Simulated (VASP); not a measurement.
Method: r2SCAN meta-GGA, VASP's PBE PAW potentials (set 64) (plane waves; VASP 6.6.1).

A VASP calculation is set up with these files.

File POSCAR:
```
TiTe
1
    0.0000000000     2.9319858605     2.9319858605
    2.9319858605     0.0000000000     2.9319858605
    2.9319858605     2.9319858605     0.0000000000
Te Ti
1 1
Direct
  1.0000000000   1.0000000000   0.0000000000
  0.5000000000   0.5000000000   0.5000000000
```

KPOINTS:
```
Automatic mesh
0
Gamma
10 10 10
0 0 0
```

INCAR:
```
ALGO  =  Normal
EDIFF  =  1E-7
EDIFFG  =  -0.01
ENCUT  =  480
IBRION  =  2
ISIF  =  2
ISMEAR  =  1
LASPH  =  .TRUE.
LCHARG  =  .FALSE.
LMAXMIX  =  4
LMIXTAU  =  .TRUE.
LREAL  =  .FALSE.
LWAVE  =  .FALSE.
METAGGA  =  R2SCAN
NELM  =  100
NSW  =  30
PREC  =  Accurate
SIGMA  =  0.1
SYSTEM  =  TiTe
```

POTCAR, in this order: Te Ti_sv (PBE.64 set). Program: vasp_std.

Output of the run:

### OSZICAR
```
       N       E                     dE             d eps       ncg     rms          rms(c)
DAV:   1     0.104711008714E+03    0.10471E+03   -0.89820E+03  1230   0.134E+03
DAV:   2    -0.291172723009E+02   -0.13383E+03   -0.13088E+03  1282   0.354E+02
DAV:   3    -0.433417805647E+02   -0.14225E+02   -0.13943E+02  2371   0.967E+01
DAV:   4    -0.441378515987E+02   -0.79607E+00   -0.77061E+00  1466   0.204E+01
DAV:   5    -0.441956141061E+02   -0.57763E-01   -0.57302E-01  1917   0.482E+00    0.920E+00
DAV:   6    -0.391374624026E+02    0.50582E+01   -0.22151E+01  1647   0.500E+01    0.422E+00
DAV:   7    -0.390086077498E+02    0.12885E+00   -0.31354E+00  1490   0.195E+01    0.299E+00
DAV:   8    -0.390337906169E+02   -0.25183E-01   -0.18593E-01  1458   0.322E+00    0.134E+00
DAV:   9    -0.389879650788E+02    0.45826E-01   -0.19224E-01  1401   0.389E+00    0.416E-01
DAV:  10    -0.390475700131E+02   -0.59605E-01   -0.33468E-02  1287   0.189E+00    0.237E-01
DAV:  11    -0.390427587708E+02    0.48112E-02   -0.38197E-03  1523   0.538E-01    0.136E-01
DAV:  12    -0.390460405302E+02   -0.32818E-02   -0.12967E-02  1310   0.955E-01    0.899E-02
DAV:  13    -0.390483040167E+02   -0.22635E-02   -0.28873E-03  1292   0.465E-01    0.667E-02
DAV:  14    -0.390482970253E+02    0.69914E-05   -0.44377E-04  1292   0.251E-01    0.447E-02
DAV:  15    -0.390484790836E+02   -0.18206E-03   -0.27885E-04  1262   0.214E-01    0.783E-03
DAV:  16    -0.390484850964E+02   -0.60127E-05   -0.14848E-05  1382   0.571E-02    0.583E-03
DAV:  17    -0.390484880144E+02   -0.29181E-05   -0.15646E-06  1779   0.127E-02    0.766E-03
DAV:  18    -0.390484801956E+02    0.78188E-05   -0.38911E-06  1354   0.231E-02    0.339E-03
DAV:  19    -0.390484858900E+02   -0.56944E-05   -0.80639E-07  1237   0.144E-02    0.237E-03
DAV:  20    -0.390484842887E+02    0.16013E-05   -0.12699E-07   859   0.565E-03    0.109E-03
DAV:  21    -0.390484852177E+02   -0.92900E-06   -0.57165E-08   661   0.315E-03    0.363E-04
DAV:  22    -0.390484849127E+02    0.30496E-06   -0.33232E-08   646   0.157E-03    0.451E-04
DAV:  23    -0.390484850726E+02   -0.15993E-06   -0.66375E-09   656   0.104E-03    0.290E-04
DAV:  24    -0.390484851626E+02   -0.89933E-07   -0.22529E-09   651   0.655E-04
   1 F= -.39048485E+02 E0= -.39049770E+02  d E =-.390485E+02
```

OUTCAR:
```
------------------------ aborting loop because EDIFF is reached ----------------------------------------
  FORCE on cell =-STRESS in cart. coord.  units (eV):
  Direction    XX          YY          ZZ          XY          YZ          ZX
  --------------------------------------------------------------------------------------
  Total       -2.3278555     -2.3278555     -2.3278555      0.0000000      0.0000000      0.0000000
  in kB      -73.9862468    -73.9862468    -73.9862468      0.0000000      0.0000000      0.0000000
  external PRESSURE =     -73.9862468 kB  Pullay stress =       0.0000000 kB
  volume of cell :       50.41
      direct lattice vectors                 reciprocal lattice vectors
     0.000000000  2.931985861  2.931985861    -0.170532882  0.170532882  0.170532882
     2.931985861  0.000000000  2.931985861     0.170532882 -0.170532882  0.170532882
     2.931985861  2.931985861  0.000000000     0.170532882  0.170532882 -0.170532882
 POSITION                                       TOTAL-FORCE (eV/Angst)
 -----------------------------------------------------------------------------------
      0.00000      0.00000      0.00000         0.000000     -0.000000     -0.000000
      2.93199      2.93199      2.93199        -0.000000      0.000000      0.000000
 -----------------------------------------------------------------------------------
    total drift:                                0.000000      0.000000      0.000000
  FREE ENERGIE OF THE ION-ELECTRON SYSTEM (eV)
  ---------------------------------------------------
  free  energy   TOTEN  =       -39.0484851626 eV

  energy  without entropy=      -39.0523405867  energy(sigma->0) =      -39.04977030

 reached required accuracy - stopping structural energy minimisation
```
(Selected blocks of OUTCAR.)

The structure was generated: TiTe was put into the rocksalt type (Fm-3m), which need not be its known phase. This cell was strained evenly on purpose, so the pressure isn't zero. The run is not spin-polarised: a magnetic state, which the partly filled Ti d shell may favour, was not tried. VASP warned that the highest band is occupied, so more bands are needed.
